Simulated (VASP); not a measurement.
## LaBi in VASP 6.6.1, single-point calculation

INCAR

```
EDIFF = 1E-7
LASPH = .TRUE.
ISMEAR = 0
IBRION = -1
METAGGA = R2SCAN
NBANDS = 20
ENCUT = 520
ISYM = 3
LREAL = .FALSE.
NELM = 120
SIGMA = 0.01
NSW = 0
LCHARG = .FALSE.
LWAVE = .FALSE.
ALGO = Normal
ISIF = 2
PREC = Accurate
```

KPOINTS

```
KPOINTS created by Atomic Simulation Environment
0
Gamma
6 6 6
0 0 0
```

POSCAR

```
La Bi
 1.0000000000000000
     0.0000000000000000    3.6016702679999999    3.8548047713000000
     3.6016702679999999    0.0000000000000000    3.8548047713000000
     3.6016702679999999    3.6016702679999999    0.0000000000000000
 La  Bi
   1   1
Cartesian
  0.0000000000000000  0.0000000000000000  0.0000000000000000
  1.8008351339999999  1.8008351339999999  1.9274023856500000
```

The recommended PBE PAW datasets give the neutral cell 26 valence electrons.

Command

```
mpirun -np 1 vasp_std
```

OSZICAR

```
N       E                     dE             d eps       ncg     rms          rms(c)
DAV:   1     0.211333484285E+03    0.21133E+03   -0.11373E+04  1200   0.163E+03
DAV:   2    -0.574084730101E+02   -0.26874E+03   -0.26010E+03  1512   0.347E+02
DAV:   3    -0.938681606237E+02   -0.36460E+02   -0.35990E+02  1460   0.173E+02
DAV:   4    -0.965987341188E+02   -0.27306E+01   -0.27248E+01  2276   0.436E+01
DAV:   5    -0.966963997783E+02   -0.97666E-01   -0.97613E-01  1888   0.599E+00
```

Standard output (part)

```
POSCAR found type information on POSCAR LaBi
 POSCAR found :  2 types and       2 ions
 LDA part: xc-table for (None), standard interpolation
 POSCAR, INCAR and KPOINTS ok, starting setup
 WAVECAR not read
 entering main loop
|                     _     ____    _    _    _____     _                     |
|                    | |   | |_) | | |  | | | |  __    | |                    |
|                    |_|   |  _ <  | |  | | | | |_ |   |_|                    |
|                     _    | |_) | | |__| | | |__| |    _                     |
|     internal error in CHECK_FULL_KPOINTS: KPOINTS_FULL not properly         |
|     initialised                                                             |
|     If you are not a developer, you should not encounter this problem.      |
|     Please submit a bug report.                                             |
```

VASP stopped with an error.

The run took about 30 s on one core of a shared host (Intel Xeon 6975P-C).
